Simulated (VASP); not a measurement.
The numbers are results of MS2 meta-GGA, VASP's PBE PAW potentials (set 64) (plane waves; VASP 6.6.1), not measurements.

VASP ran on this input.

### INCAR
```
SYSTEM = Mg2Ge
PREC = Accurate
ENCUT = 520
EDIFF = 1E-7
NELM = 100
ALGO = Normal
LREAL = .FALSE.
LASPH = .TRUE.
ISMEAR = 0
SIGMA = 0.05
METAGGA = MS2
LMIXTAU = .TRUE.
LMAXMIX = 4
LWAVE = .FALSE.
LCHARG = .FALSE.
ISIF = 2
```

### POSCAR
```
Mg2Ge
1
    0.0000000000     3.1471039603     3.1471039603
    3.1471039603     0.0000000000     3.1471039603
    3.1471039603     3.1471039603     0.0000000000
Mg Ge
2 1
Direct
  0.2500000000   0.2500000000   0.2500000000
  0.7500000000   0.7500000000   0.7500000000
  0.0000000000   0.0000000000   0.0000000000
```

KPOINTS:
```
Automatic
0
gamma
 6 6 6
```

POTCAR, in this order: Mg Ge_d (PBE.64 set). Program: vasp_std.

### Question
What will the output report for the number of irreducible k-points (NKPTS), largest plane-wave count, number of space-group operations, FFT grid (NGX, NGY, NGZ)?

### Answer

| Item | Value |
|---|---|
| number of irreducible k-points (NKPTS) | 16 |
| largest plane-wave count | 1694 |
| number of space-group operations | 48 |
| FFT grid (NGX, NGY, NGZ) | 36 × 36 × 36 |

The compound is Mg2Ge in the antifluorite structure. This cell is one point of a volume scan, at 0.97 of the reference volume.
